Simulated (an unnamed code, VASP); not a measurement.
# B2O3 (glassy B2O3): VASP beside the unnamed code, part 2 of 2

Wanted: the spread between two codes on one cell, functional and k mesh. Of the first pair: The structure shown is the start of the unnamed-code relaxation below; VASP solves that cell, so the two are compared at the walk's first step.

VASP 6.6.1 and the unnamed code.

So far: Starting point; the unnamed code: relaxation, r2SCAN.

## Step 3: VASP: single point, r2SCAN, start cell, pair 1

Level of this step: r2SCAN; plane waves and PAW (B, O) (VASP).

The same cell, functional, mesh and smearing now go to VASP, with its own data sets.

Lines of VASP's logs that name or quote its potential files are left out.

INCAR

```
SYSTEM = B2O3
PREC = Accurate
ENCUT = 580
EDIFF = 1E-06
NELM = 120
ISMEAR = 0
SIGMA = 0.025
LREAL = Auto
ALGO = Normal
METAGGA = R2SCAN
LASPH = .TRUE.
NBANDS = 280
LORBIT = 11
LWAVE = .FALSE.
LCHARG = .FALSE.
ISIF = 2
GGA_COMPAT = .FALSE.
EFERMI = MIDGAP
LMIXTAU = .TRUE.
NCORE = 2
```

POSCAR

```
B2O3
1.0
    9.7449700000      0.6363100000     -0.2326100000
    0.6363100000     10.6077400000      0.8505400000
   -0.2326100000      0.8505400000     10.2899800000
B O
36 54
Direct
    0.2311923489      0.8421320104      0.6483793644
    0.3129729556      0.2461798510      0.4267175280
    0.7526074855      0.9317718813      0.0452823787
    0.0683725652      0.3754437468      0.8330992109
    0.9150054794      0.7072088668      0.4372340855
    0.0168866914      0.1785881433      0.7278179019
    0.6710805687      0.6998190357      0.3274229851
    0.9950115517      0.5481784292      0.1933241810
    0.5884693806      0.9208523695      0.2311337912
    0.3247137349      0.0453070191      0.8991656184
    0.5140907576      0.1110566020      0.3472139469
    0.2108030679      0.9993608112      0.1112284530
    0.3534874801      0.5287919989      0.1766928581
    0.1501328804      0.7746629204      0.4357773882
    0.4198468471      0.4477807593      0.7657551451
    0.4918937570      0.8231114911      0.6110828358
    0.6933850396      0.1096826235      0.8564058274
    0.6836151122      0.2260318429      0.4683164192
    0.6688396692      0.6849640578      0.9198744279
    0.1586199645      0.8210231370      0.8725851334
    0.5708767341      0.2603388777      0.6695020795
    0.4549849808      0.6068003447      0.5620055716
    0.0291571767      0.5222465816      0.6119536329
    0.5209207819      0.5301000446      0.3540920479
    0.2632993382      0.4302027909      0.9745345839
    0.2595496822      0.1694963479      0.6627233899
    0.1269491230      0.4406817258      0.4132478586
    0.9107065080      0.1384677919      0.4291132777
    0.9058572457      0.0045330917      0.6450115431
    0.9734020357      0.7716204258      0.0424032904
    0.4111629031      0.8047591887      0.9197647345
    0.8137867769      0.4777924965      0.0604095744
    0.7281292439      0.8402539237      0.7177662708
    0.8105416455      0.2459858281      0.0039863349
    0.9944541559      0.1234491623      0.1903523166
    0.2785329222      0.7677424375      0.2292126797
    0.9504535793      0.1617986128      0.3039237020
    0.6648785177      0.9769589624      0.1348607788
    0.2401708237      0.0763257827      0.9970522784
    0.1452939134      0.3746122694      0.9481723091
    0.8222880364      0.2356169003      0.4728843809
    0.7883392886      0.3762409273      0.0023583762
    0.1472247359      0.8839695751      0.7436452222
    0.7884341663      0.7424310006      0.3709366207
    0.9478146349      0.0256594510      0.5156809608
    0.5965423658      0.2976924264      0.5391519132
    0.5302406550      0.7199728057      0.9311945804
    0.9229702472      0.0914133729      0.7312007777
    0.3405661005      0.1988267805      0.5593994304
    0.2865328066      0.7543860153      0.9181762175
    0.7378658077      0.5951276402      0.0191987839
    0.6033639952      0.8789770089      0.6464291858
    0.4119765652      0.5655291946      0.6850571787
    0.1225179960      0.4512087077      0.5448725709
    0.8407036682      0.8999583270      0.6834809713
    0.4729694970      0.4733814028      0.2518846117
    0.2848221033      0.4629996925      0.0962735312
    0.0370168418      0.4896531658      0.7467401184
    0.5108090338      0.7205862229      0.5439788885
    0.2104914292      0.3430595439      0.3732637524
    0.2773136019      0.8760214070      0.1364254031
    0.4405670012      0.5390031048      0.4603640230
    0.7452078720      0.7360462297      0.8197495081
    0.1710050021      0.7708384304      0.5693255531
    0.5100556556      0.9958611344      0.3041720506
    0.6298977930      0.1390469475      0.7313187717
    0.1173931548      0.0433887397      0.1947528531
    0.2590800569      0.7797301333      0.3584431597
    0.3014950335      0.6516393618      0.1900378248
    0.3922104670      0.1916390420      0.3392849555
    0.4167300215      0.9343239868      0.9111442050
    0.7273774897      0.9831167695      0.9141431899
    0.0530992774      0.5326982169      0.3199005519
    0.4918758572      0.3381638364      0.7385430656
    0.8563112638      0.8331141297      0.0879000417
    0.0212051805      0.6491305333      0.1009934959
    0.0093049222      0.2673016492      0.8114995047
    0.1193942893      0.1739908592      0.6388628666
    0.6388854983      0.1410278927      0.3923196441
    0.3215752499      0.1339362999      0.7865791224
    0.5749267110      0.7903689671      0.2504760243
    0.6486754886      0.5735227384      0.3514957634
    0.9310213698      0.6193664136      0.5523595742
    0.9126193708      0.1580102733      0.0751984293
    0.0193677857      0.7714322818      0.3843711191
    0.0439839501      0.8342115760      0.9442390357
    0.3590247096      0.4465480605      0.8827136448
    0.7180541579      0.2090822219      0.9189516194
    0.3624447099      0.8763246030      0.6415327470
    0.9121643115      0.4607789708      0.1638455658
```

KPOINTS

```
Automatic mesh
0
Gamma
1 1 1
0 0 0
```

PAW data sets: B and O (PBE family, release 64).

Launch:

```console
$ mpirun -np 8 vasp_gam
```

Numbers of over 12 decimals in the logs are rounded to 6 here.

The log of the run:

```text
[banner, memory and clock lines left out]
running    8 mpi-ranks, on    1 nodes
[...]
|                                                                             |
|               ----> ADVICE to this user running VASP <----                  |
|                                                                             |
|     You enforced a specific xc type in the INCAR file but a different       |
|     [... a line on the potential file left out ...]
|     I HOPE YOU KNOW WHAT YOU ARE DOING!                                     |
|                                                                             |

 LDA part: xc-table for (None), standard interpolation
 POSCAR, INCAR and KPOINTS ok, starting setup
[...]
entering main loop
       N       E                     dE             d eps       ncg     rms          rms(c)
DAV:   1     0.413055107951E+04    0.41306E+04   -0.28130E+05   568   0.169E+03
DAV:   2    -0.626488209391E+03   -0.47570E+04   -0.45536E+04   688   0.411E+02
DAV:   3    -0.100609044666E+04   -0.37960E+03   -0.37625E+03   648   0.122E+02
DAV:   4    -0.101323288305E+04   -0.71424E+01   -0.71114E+01   648   0.178E+01
[...]
DAV:  24    -0.809990010304E+03   -0.10997E-04   -0.20663E-06   376   0.480E-03    0.138E-03
DAV:  25    -0.809990015871E+03   -0.55666E-05   -0.23916E-06   400   0.516E-03    0.628E-04
DAV:  26    -0.809990015894E+03   -0.23458E-07   -0.31542E-07   408   0.181E-03
   1 F= -.80999002E+03 E0= -.80999002E+03  d E =0.000000E+00
```

Parts of OUTCAR (step 3):

```text
  FREE ENERGIE OF THE ION-ELECTRON SYSTEM (eV)
  ---------------------------------------------------
  free  energy   TOTEN  =      -809.9900158942 eV

  energy  without entropy=     -809.9900158942  energy(sigma->0) =     -809.99001589

[... 1 further part left out ...]
```

The run ends at a pressure of -4.79 GPa, with forces up to 0.52 eV/Å.

## Step 4: Comparison

Known differences besides the potentials themselves: VASP keeps PBE cores, the unnamed code makes them for the functional; the cutoff is 500 eV in the unnamed code and 580 eV in VASP (PREC = Accurate, projectors in real space). Total energies have different zeros and are not compared.

Forces on 10 of the 90 atoms, those with the largest forces and the largest differences (eV/Å; atoms numbered as in POSCAR):

```csv
atom,"unnamed code x, y, z","VASP x, y, z"
B20,"0.034, 0.029, -0.004","-0.055, 0.031, 0.044"
B28,"-0.047, -0.054, -0.022","0.022, -0.032, -0.105"
B29,"-0.088, 0.014, 0.003","-0.102, -0.089, 0.044"
O41,"-0.286, -0.455, -0.219","-0.254, -0.416, -0.189"
O43,"0.293, -0.390, 0.117","0.281, -0.347, 0.099"
O46,"0.201, -0.408, 0.194","0.195, -0.384, 0.165"
O56,"-0.271, 0.442, 0.153","-0.241, 0.414, 0.158"
O81,"0.426, 0.191, 0.258","0.389, 0.177, 0.231"
O82,"-0.373, 0.328, -0.047","-0.360, 0.308, -0.037"
O90,"-0.013, 0.420, -0.261","-0.009, 0.405, -0.247"
```

The forces differ by 27 meV/Å r.m.s., which is 15.7 % of the r.m.s. force of 0.173 eV/Å (both taken over all components).

## Step 5: unnamed code: relaxation, r2SCAN

This run makes the geometry at which the two programs are then compared.

The structure compared here is the end of the unnamed-code relaxation.

This is the run of step 2 again, met here at its other cell.

## Step 6: VASP: single point, r2SCAN, relaxed atoms in a fixed cell, pair 2

The same cell, functional, mesh and smearing now go to VASP, with its own data sets.

Edit INCAR of step 3 so:

```diff
@@ -2,3 +2,3 @@
 PREC = Accurate
-ENCUT = 580
+ENCUT = 660
 EDIFF = 1E-06
```

POSCAR

```
B2O3
1.0
    9.7449700000      0.6363100000     -0.2326100000
    0.6363100000     10.6077400000      0.8505400000
   -0.2326100000      0.8505400000     10.2899800000
B O
36 54
Direct
    0.2307400000      0.8338300000      0.6491200000
    0.3130200000      0.2433600000      0.4282600000
    0.7591400000      0.9341700000      0.0507900000
    0.0722900000      0.3739900000      0.8297800000
    0.9173000000      0.7001200000      0.4352100000
    0.0185900000      0.1774800000      0.7290500000
    0.6722500000      0.6994000000      0.3248000000
    0.9946700000      0.5485100000      0.1917100000
    0.5943500000      0.9226700000      0.2343500000
    0.3233000000      0.0448500000      0.8986800000
    0.5152000000      0.1097900000      0.3510800000
    0.2071600000      0.0025700000      0.1085900000
    0.3488100000      0.5355700000      0.1708300000
    0.1499800000      0.7714900000      0.4337500000
    0.4211300000      0.4457000000      0.7644600000
    0.4899300000      0.8172300000      0.6124100000
    0.6970800000      0.1120600000      0.8632800000
    0.6829500000      0.2234100000      0.4737800000
    0.6670400000      0.6900700000      0.9208900000
    0.1598000000      0.8176300000      0.8727400000
    0.5727000000      0.2573000000      0.6762900000
    0.4556700000      0.6037300000      0.5590000000
    0.0313900000      0.5168000000      0.6073200000
    0.5166100000      0.5343000000      0.3479000000
    0.2636300000      0.4345300000      0.9695000000
    0.2584700000      0.1672100000      0.6630300000
    0.1285400000      0.4365600000      0.4093400000
    0.9085600000      0.1372500000      0.4316200000
    0.9011200000      0.0076200000      0.6473100000
    0.9759100000      0.7720800000      0.0433300000
    0.4112700000      0.8072400000      0.9208800000
    0.8119100000      0.4832300000      0.0583000000
    0.7222100000      0.8442800000      0.7182200000
    0.8110900000      0.2528300000      0.0061700000
    0.9941900000      0.1276300000      0.1926200000
    0.2733300000      0.7712200000      0.2260000000
    0.9534900000      0.1579200000      0.3094100000
    0.6742100000      0.9770600000      0.1421000000
    0.2381300000      0.0764700000      0.9944000000
    0.1481600000      0.3771800000      0.9432000000
    0.8201100000      0.2343800000      0.4728900000
    0.7865600000      0.3826000000      0.0004900000
    0.1449900000      0.8728900000      0.7426700000
    0.7924300000      0.7342300000      0.3685600000
    0.9429800000      0.0262600000      0.5192200000
    0.5986300000      0.2927300000      0.5470800000
    0.5297100000      0.7232200000      0.9339400000
    0.9240300000      0.0923000000      0.7328000000
    0.3377300000      0.1974900000      0.5601800000
    0.2882900000      0.7569800000      0.9191600000
    0.7378100000      0.6000000000      0.0171600000
    0.5996100000      0.8754000000      0.6445900000
    0.4150500000      0.5598800000      0.6807500000
    0.1227400000      0.4469700000      0.5396800000
    0.8309200000      0.9080000000      0.6857100000
    0.4666000000      0.4803900000      0.2460000000
    0.2822400000      0.4711500000      0.0889000000
    0.0412200000      0.4849100000      0.7409200000
    0.5090300000      0.7176400000      0.5432400000
    0.2125600000      0.3392300000      0.3720000000
    0.2707400000      0.8794500000      0.1351300000
    0.4404600000      0.5393200000      0.4560900000
    0.7409000000      0.7435100000      0.8217600000
    0.1726600000      0.7670300000      0.5658200000
    0.5138500000      0.9975800000      0.3041100000
    0.6319200000      0.1384600000      0.7401500000
    0.1155600000      0.0489000000      0.1907400000
    0.2558700000      0.7813300000      0.3548000000
    0.2966700000      0.6568100000      0.1856800000
    0.3937300000      0.1885000000      0.3436000000
    0.4160600000      0.9355700000      0.9132000000
    0.7317900000      0.9874100000      0.9219300000
    0.0567400000      0.5276000000      0.3157700000
    0.4915400000      0.3344800000      0.7427300000
    0.8628200000      0.8364800000      0.0895900000
    0.0200100000      0.6502400000      0.1023000000
    0.0139800000      0.2655600000      0.8119700000
    0.1194600000      0.1713100000      0.6404700000
    0.6373700000      0.1393800000      0.3991100000
    0.3207700000      0.1304000000      0.7853400000
    0.5792700000      0.7939300000      0.2525500000
    0.6436600000      0.5760500000      0.3447100000
    0.9333300000      0.6127300000      0.5490100000
    0.9117300000      0.1686700000      0.0804200000
    0.0207000000      0.7646800000      0.3843200000
    0.0467000000      0.8305800000      0.9445700000
    0.3594800000      0.4501700000      0.8792800000
    0.7226300000      0.2124700000      0.9217200000
    0.3620100000      0.8657000000      0.6475800000
    0.9089500000      0.4651400000      0.1614000000
```

KPOINTS is that of step 3.

Launch:

```console
$ mpirun -np 8 vasp_gam
```

The log of the run:

```text
[banner, memory and clock lines left out]
running    8 mpi-ranks, on    1 nodes
[...]
[... a notice as in an earlier step ...]

 LDA part: xc-table for (None), standard interpolation
 POSCAR, INCAR and KPOINTS ok, starting setup
[...]
entering main loop
       N       E                     dE             d eps       ncg     rms          rms(c)
DAV:   1     0.439808834527E+04    0.43981E+04   -0.30178E+05   568   0.187E+03
DAV:   2    -0.604361259284E+03   -0.50024E+04   -0.47799E+04   688   0.430E+02
DAV:   3    -0.100801830999E+04   -0.40366E+03   -0.39986E+03   656   0.127E+02
DAV:   4    -0.101571876766E+04   -0.77005E+01   -0.76740E+01   648   0.188E+01
[...]
DAV:  22    -0.810701311268E+03   -0.17395E-03   -0.58721E-05   576   0.253E-02    0.342E-03
DAV:  23    -0.810701309015E+03    0.22532E-05   -0.53511E-06   520   0.792E-03    0.114E-03
DAV:  24    -0.810701308264E+03    0.75121E-06   -0.17649E-06   360   0.493E-03
   1 F= -.81070131E+03 E0= -.81070131E+03  d E =0.000000E+00
```

Parts of OUTCAR (step 6):

```text
  FREE ENERGIE OF THE ION-ELECTRON SYSTEM (eV)
  ---------------------------------------------------
  free  energy   TOTEN  =      -810.7013082638 eV

  energy  without entropy=     -810.7013082638  energy(sigma->0) =     -810.70130826

[... 1 part as in an earlier step ...]
```

The run ends at a pressure of -0.79 GPa, with forces up to 0.12 eV/Å.

## Step 7: Side by side

What differs besides the data sets and the points named for the pairs above, as far as they apply: the cutoff is 500 eV in the unnamed code and 660 eV in VASP (PREC = Accurate, projectors in real space). Total energies have different zeros and are not compared.

Both answers:

| quantity | unnamed code | VASP | difference |
| --- | --- | --- | --- |
| pressure (GPa) | -0.84 | -0.79 | -0.05 |
| gap on the k mesh (eV) | 6.588 | 6.567 | +0.021 |

Forces on 7 of the 90 atoms, those with the largest forces and the largest differences (eV/Å; atoms numbered as in POSCAR):

```
atom         unnamed x, y, z            VASP x, y, z
 B13    -0.002, 0.002, 0.004  -0.068, -0.031, -0.057
 B16    0.000, 0.001, -0.001    0.038, 0.085, -0.017
 B20    0.000, -0.001, 0.000    -0.092, 0.002, 0.047
 B28    0.001, -0.004, 0.004    0.076, 0.017, -0.081
 B29  -0.001, -0.001, -0.009   -0.025, -0.113, 0.039
 B31     0.009, 0.000, 0.003    0.077, -0.061, 0.035
 B33    0.002, 0.003, -0.002    0.088, 0.048, -0.017
```

The forces differ by 28 meV/Å r.m.s., where the r.m.s. force is 0.003 eV/Å in the unnamed code and 0.028 eV/Å in VASP: the atoms lie near their places of rest in the unnamed code, so a percentage would say little (all taken over all components). A gap on the mesh is an upper bound, since the band edges may lie between its points.

## Step 8: Results

```json
{"r.m.s. force difference (single point, r2SCAN, start cell, pair 1)": "27 meV/Å", "r.m.s. force difference (single point, r2SCAN, relaxed atoms in a fixed cell, pair 2)": "28 meV/Å"}
```

**Reading.** The r.m.s. force difference is 28 meV/Å (single point, r2SCAN, relaxed atoms in a fixed cell, pair 2), beyond the 12 meV/Å picked in this series as the mark of a large difference. What causes the difference of the single point, r2SCAN, start cell, pair 1 pair stays open here. What causes the difference of the single point, r2SCAN, relaxed atoms in a fixed cell, pair 2 pair stays open here. Such differences can come from data sets, numerical settings and the points named under the comparisons, not from the functional's error against experiment.

[Lines on the potential files, build, host, timing and source positions are cut from VASP's logs without a mark.]

[Logs are printed without paths, hosts, clocks, repeated set-up lines and the standing remarks that a program may print on its own settings, such as how far it seeks lower states.]

[Hosts, paths, dates, database ids (printed as entryN), source tags and the programs' standing remarks are cut or masked in the printed files.]

[VASP runs that did not converge can be left out without a line of their own.]
